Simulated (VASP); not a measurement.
# LiPbCl3 (R32) in VASP: single point with LDA

Aim: the single point of LiPbCl3 with LDA.

All numbers are computed with VASP 6.6.1; they aren't measurements. Logs are shortened: lines on timing, memory, paths and dates and some standing lists are left out, and cuts for length are marked.

## (1) The cell of the first run

Symmetry: R32, No. 155, trigonal system. The conventional cell has a = 6.627 Å, b = 6.627 Å, c = 10.793 Å, α = 90.00°, β = 90.00°, γ = 120.00°. Li (site symmetry 32) has 3 Cl at 2.24 Å within 3.0 Å. Pb (site symmetry 32) has 6 Cl at 2.84 Å within 3.7 Å. Within 3.0 Å of Cl (site symmetry 2) lie 1 Li at 2.24 Å and 2 Pb at 2.84 Å.

## (2) Single point, LDA

INCAR

```
  PREC = Accurate
  ENCUT = 520
  EDIFF = 1E-6
  ISMEAR = 0
  SIGMA = 0.03
  LREAL = False
  LASPH = True
  NELM = 80
  ALGO = Normal
  ISIF = 2
  LWAVE = False
  LCHARG = False
  GGA = CA
  NBANDS = 27
```

KPOINTS

```
Automatic mesh
0
Gamma
  4 4 4
```

POSCAR

```
LiPbCl3
1.0
    3.3136675973      1.9131468793      3.5975276482
   -3.3136675973      1.9131468793      3.5975276482
    0.0000000000     -3.8262937586      3.5975276482
Li Pb Cl
1 1 3
Direct
    0.5000000000      0.5000000000      0.5000000000
    0.0000000000      0.0000000000      0.0000000000
    0.5000000000      0.1617396007      0.8382603993
    0.1617396007      0.8382603993      0.5000000000
    0.8382603993      0.5000000000      0.1617396007
```

Potentials or basis: VASP PAW LDA potentials, release 64 (Li_sv, Pb_d, Cl).

Launch:

```console
$ cat potpaw_LDA.64/Li_sv/POTCAR potpaw_LDA.64/Pb_d/POTCAR potpaw_LDA.64/Cl/POTCAR > POTCAR
$ mpirun -np 1 vasp_std > vasp.out
```

OUTCAR:

```text
PREC = Accurate
   ENCUT = 520
   EDIFF = 1E-6
   ISMEAR = 0
   LREAL = False
   LASPH = True
   NELM = 80
   ISIF = 2
   GGA = CA

 ion  position               nearest neighbor table
   1  0.500  0.500  0.500-   3 2.24   5 2.24   4 2.24
   2  0.000  0.000  0.000-   4 2.84   4 2.84   3 2.84   5 2.84   5 2.84   3 2.84
   3  0.500  0.162  0.838-   1 2.24   2 2.84   2 2.84
   4  0.162  0.838  0.500-   1 2.24   2 2.84   2 2.84
   5  0.838  0.500  0.162-   1 2.24   2 2.84   2 2.84

  LATTYP: Found a trigonal (rhomboedric) cell.
 ALAT       =     5.2519262282
 COS(alpha) =     0.2038211373

  Lattice vectors:

 A1 = (   3.3136675973,   1.9131468793,   3.5975276482)
 A2 = (  -3.3136675973,   1.9131468793,   3.5975276482)
 A3 = (   0.0000000000,  -3.8262937586,   3.5975276482)

Analysis of symmetry for initial positions (statically):
=====================================================================
 Subroutine PRICEL returns:
 Original cell was already a primitive cell.

 Routine SETGRP: Setting up the symmetry group for a
 trigonal (rhombohedral) supercell.

 Subroutine GETGRP returns: Found  6 space group operations
 (whereof  6 operations were pure point group operations)
 out of a pool of 12 trial point group operations.

The static configuration has the point symmetry D_3 .

Analysis of symmetry for dynamics (positions and initial velocities):
=====================================================================
 Subroutine PRICEL returns:
 Original cell was already a primitive cell.

 Routine SETGRP: Setting up the symmetry group for a
 trigonal (rhombohedral) supercell.

 Subroutine GETGRP returns: Found  6 space group operations
 (whereof  6 operations were pure point group operations)
 out of a pool of 12 trial point group operations.

The dynamic configuration has the point symmetry D_3 .

 Subroutine INISYM returns: Found  6 space group operations
 (whereof  6 operations are pure point group operations),
 and found     1 'primitive' translations

----------------------------------------------------------------------------------------

                                     Primitive cell

  volume of cell :     136.8399

  direct lattice vectors                    reciprocal lattice vectors
     3.313667597  1.913146879  3.597527648     0.150890210  0.087116503  0.092656226
    -3.313667597  1.913146879  3.597527648    -0.150890210  0.087116503  0.092656226
     0.000000000 -3.826293759  3.597527648     0.000000000 -0.174233007  0.092656226

  length of vectors
     5.251926228  5.251926228  5.251926228     0.197338077  0.197338077  0.197338077

  position of ions in fractional coordinates (direct lattice)
     0.500000000  0.500000000  0.500000000
     0.000000000  0.000000000  0.000000000
     0.500000000  0.161739601  0.838260399
     0.161739601  0.838260399  0.500000000
     0.838260399  0.500000000  0.161739601

  ion indices of the primitive-cell ions
   primitive index   ion index
                 1           1
                 2           2
                 3           3
                 4           4
                 5           5

----------------------------------------------------------------------------------------

 KPOINTS: Automatic mesh

Automatic generation of k-mesh.
 Grid dimensions read from file:
 generate k-points for:    4    4    4

 Generating k-lattice:

  Cartesian coordinates                     Fractional coordinates (reciprocal lattice)
     0.037722553  0.021779126  0.023164056     0.250000000 -0.000000000  0.000000000
    -0.037722553  0.021779126  0.023164056    -0.000000000  0.250000000  0.000000000
     0.000000000 -0.043558252  0.023164056     0.000000000  0.000000000  0.250000000

  Length of vectors
     0.049334519  0.049334519  0.049334519

  Shift w.r.t. Gamma in fractional coordinates (k-lattice)
     0.000000000  0.000000000  0.000000000

 Subroutine IBZKPT returns following result:
 ===========================================

 Found     13 irreducible k-points:

 Following reciprocal coordinates:
            Coordinates               Weight
  0.000000  0.000000  0.000000      1.000000
  0.250000  0.000000  0.000000      6.000000
  0.500000  0.000000  0.000000      3.000000
  0.250000  0.250000  0.000000      6.000000
  0.500000  0.250000  0.000000     12.000000
 -0.250000  0.250000  0.000000      6.000000
  0.500000  0.500000  0.000000      3.000000
  0.250000  0.250000  0.250000      2.000000
  0.500000  0.250000  0.250000      6.000000
 -0.250000  0.250000  0.250000      6.000000
  0.500000  0.500000  0.250000      6.000000
 -0.250000  0.500000  0.250000      6.000000
  0.500000  0.500000  0.500000      1.000000
   k-points           NKPTS =     13   k-points in BZ     NKDIM =     13   number of bands    NBANDS=     27
   number of dos      NEDOS =    301   number of ions     NIONS =      5
   total plane-waves  NPLWV =  64000
   dimension x,y,z NGX =    40 NGY =   40 NGZ =   40
   dimension x,y,z NGXF=    80 NGYF=   80 NGZF=   80
   ions per type =               1   1   3
   NGX,Y,Z   is equivalent  to a cutoff of  12.66, 12.66, 12.66 a.u.
   NGXF,Y,Z  is equivalent  to a cutoff of  25.32, 25.32, 25.32 a.u.
 SYSTEM =  unknown system
   PREC   = accura    normal or accurate (medium, high low for compatibility)
   ISTART =      0    job   : 0-new  1-cont  2-samecut
   ICHARG =      2    charge: 1-file 2-atom 10-const
   ISPIN  =      1    spin polarized calculation?
   LNONCOLLINEAR =      F non collinear calculations
   LSORBIT =      F    spin-orbit coupling
   LASPH  =      T    aspherical Exc in radial PAW
   ENCUT  =  520.0 eV  38.22 Ry    6.18 a.u.   9.77  9.77  9.77*2*pi/ulx,y,z
   NELM   =     80;   NELMIN=  2; NELMDL= -5     # of ELM steps
   EDIFF  = 0.1E-05   stopping-criterion for ELM
   LREAL  =      F    real-space projection
   EDIFFG = 0.1E-04   stopping-criterion for IOM
   NSW    =      0    number of steps for IOM
   IBRION =     -1    ionic relax: 0-MD 1-quasi-New 2-CG
   NFREE  =      0    steps in history (QN), initial steepest desc. (CG)
   ISIF   =      2    stress and relaxation
   ISYM   =      2    0-nonsym 1-usesym 2-fastsym
   POTIM  = 0.5000    time-step for ionic-motion
   TEBEG  =    0.0;   TEEND  =   0.0 temperature during run
   PSTRESS=    0.0 pullay stress
   NELECT =      38.0000    total number of electrons
   NUPDOWN=      -1.0000    fix difference up-down
   EMIN   =  10.00;   EMAX   =-10.00  energy-range for DOS
   EFERMI =   0.00;   METHOD = LEGACY
   ISMEAR =     0;   SIGMA  =   0.03  broadening in eV -4-tet -1-fermi 0-gaus
   EFERMI_NEDOS =   21; number of points for ismear=-14 and -15
   IALGO  =     38    algorithm
   IMIX   =      4    mixing-type and parameters
     AMIX     =   0.40;   BMIX     =  1.00
     AMIX_MAG =   1.60;   BMIX_MAG =  1.00
  volume/ion in A,a.u.               =      27.37       184.69
  Fermi-wavevector in a.u.,A,eV,Ry     =   1.068067  2.018354 15.521078  1.140767
  Thomas-Fermi vector in A             =   2.203703
   LORBIT       =      0    0 simple, 1 ext, 2 COOP (PROOUT), +10 PAW based schemes
   GGA     = CA    functional components
   LHFCALC =     F    Hartree Fock is set to
   AEXX    =    0.0000 exact exchange contribution
   IVDW    =     0    specifies the selected vdW correction
   LEPSILON=     F    determine dielectric tensor
   LRPA    =     F    only Hartree local field effects (RPA)
 non-spin polarized calculation
 Gauss-broadening in eV      SIGMA  =   0.03
  energy-cutoff  :      520.00
  volume of cell :      136.84
 maximum number of plane-waves:      3703
   NGX = 19   NGY = 19   NGZ = 19

 number of electron      38.0000027 magnetization

 Free energy of the ion-electron system (eV)
  ---------------------------------------------------
  ext. energy  EPLUGINS =         0.00000000
  ---------------------------------------------------
  free energy    TOTEN  =       -19.61023843 eV

  energy without entropy =      -19.61023843  energy(sigma->0) =      -19.61023843

 E-fermi :   1.1701     XC(G=0):  -8.3813

 val. band max:        1.0335190218   @ k =   0.5000   0.5000   0.5000
 cond. band min:       3.7766268285   @ k =   0.2500   0.2500   0.2500
 fundamental gap:      2.7431078067
 Fermi energy:         1.1700961760

 k-point     1 :       0.0000    0.0000    0.0000
  band No.  band energies     occupation
      1     -42.4839      2.00000
      2     -15.0401      2.00000
      3     -15.0401      2.00000
      4     -14.9534      2.00000
      5     -14.9534      2.00000
      6     -14.8876      2.00000
[... 19 lines left out ...]
     26       9.5557      0.00000
     27       9.5557      0.00000

 k-point     2 :       0.2500    0.0000    0.0000
  band No.  band energies     occupation
      1     -42.4838      2.00000
      2     -15.0445      2.00000
      3     -15.0175      2.00000
      4     -14.9617      2.00000
      5     -14.9533      2.00000
      6     -14.8866      2.00000
[... 19 lines left out ...]
     26       9.4053      0.00000
     27       9.7748      0.00000

 k-point     3 :       0.5000    0.0000    0.0000
  band No.  band energies     occupation
      1     -42.4839      2.00000
      2     -15.0460      2.00000
      3     -14.9863      2.00000
      4     -14.9818      2.00000
      5     -14.9535      2.00000
      6     -14.8853      2.00000
[... 19 lines left out ...]
     26       9.7944      0.00000
     27       9.9722      0.00000

 k-point     4 :       0.2500    0.2500    0.0000
  band No.  band energies     occupation
      1     -42.4839      2.00000
      2     -15.0410      2.00000
      3     -15.0099      2.00000
      4     -14.9612      2.00000
      5     -14.9506      2.00000
      6     -14.8864      2.00000
[... 19 lines left out ...]
     26       9.4891      0.00000
     27       9.9632      0.00000
[... 186 lines left out ...]
      4     -14.9588      2.00000
      5     -14.9410      2.00000
      6     -14.8860      2.00000
[... 19 lines left out ...]
     26       9.3548      0.00000
     27       9.8495      0.00000

 k-point    12 :      -0.2500    0.5000    0.2500
  band No.  band energies     occupation
      1     -42.4838      2.00000
      2     -15.0218      2.00000
      3     -14.9962      2.00000
      4     -14.9740      2.00000
      5     -14.9468      2.00000
      6     -14.8858      2.00000
[... 19 lines left out ...]
     26       9.1983      0.00000
     27       9.7954      0.00000

 k-point    13 :       0.5000    0.5000    0.5000
  band No.  band energies     occupation
      1     -42.4839      2.00000
      2     -15.0101      2.00000
      3     -15.0101      2.00000
      4     -14.9417      2.00000
      5     -14.9417      2.00000
      6     -14.8864      2.00000
[... 19 lines left out ...]
     26       9.1431      0.00000
     27      10.0036      0.00000

------------------------ aborting loop because EDIFF is reached ----------------------------------------

  FORCE on cell =-STRESS in cart. coord.  units (eV):
  Direction    XX          YY          ZZ          XY          YZ          ZX
  --------------------------------------------------------------------------------------
  -------------------------------------------------------------------------------------
  Total       -0.0023934     -0.0023934      0.0152160      0.0000000      0.0000000      0.0000000
  in kB       -0.0280227     -0.0280227      0.1781557      0.0000000      0.0000000      0.0000000
  external PRESSURE =       0.0407035 kB  Pullay stress =       0.0000000 kB

 VOLUME and BASIS-vectors are now :
 -----------------------------------------------------------------------------
  energy-cutoff  :      520.00
  volume of cell :      136.84
      direct lattice vectors                 reciprocal lattice vectors
     3.313667597  1.913146879  3.597527648     0.150890210  0.087116503  0.092656226
    -3.313667597  1.913146879  3.597527648    -0.150890210  0.087116503  0.092656226
     0.000000000 -3.826293759  3.597527648     0.000000000 -0.174233007  0.092656226

 POSITION                                       TOTAL-FORCE (eV/Angst)
 -----------------------------------------------------------------------------------
      0.00000      0.00000      5.39629        -0.000000      0.000000      0.000000
      0.00000      0.00000      0.00000        -0.000000      0.000000      0.000000
      1.12088     -1.94143      5.39629        -0.001172      0.002030      0.000000
     -2.24177      0.00000      5.39629         0.002344      0.000000     -0.000000
      1.12088      1.94143      5.39629        -0.001172     -0.002030      0.000000
 -----------------------------------------------------------------------------------
    total drift:                                0.000000      0.000000     -0.000000

  FREE ENERGIE OF THE ION-ELECTRON SYSTEM (eV)
  ---------------------------------------------------
  free  energy   TOTEN  =       -19.6102384344 eV

  energy  without entropy=      -19.6102384344  energy(sigma->0) =      -19.61023843
```

Run time: 36 s. Hardware: 1 thread of Intel Xeon Platinum 8259CL at 2.50GHz (Skylake/Cascade Lake), shared host; peak memory 0.22 GiB.

Results:

```yaml
Free_energy: -19.6102 eV
Band_gap_on_the_k_mesh: 2.74 eV, indirect (least direct gap 3.59 eV)
```

Forces in eV/Å, atoms in the order of the input:
```
Li   0.000  0.000  0.000
Pb   0.000  0.000  0.000
Cl  -0.001  0.002  0.000
Cl   0.002  0.000  0.000
Cl  -0.001 -0.002  0.000
```

Caveat: the cutoff is under 1.25 times the usual one of these potentials, so pressure, stress and relaxed cells hold a basis-set (Pulay) error; spin-orbit coupling is left out, which moves the levels of the heavy elements. A k mesh can miss the band edges.
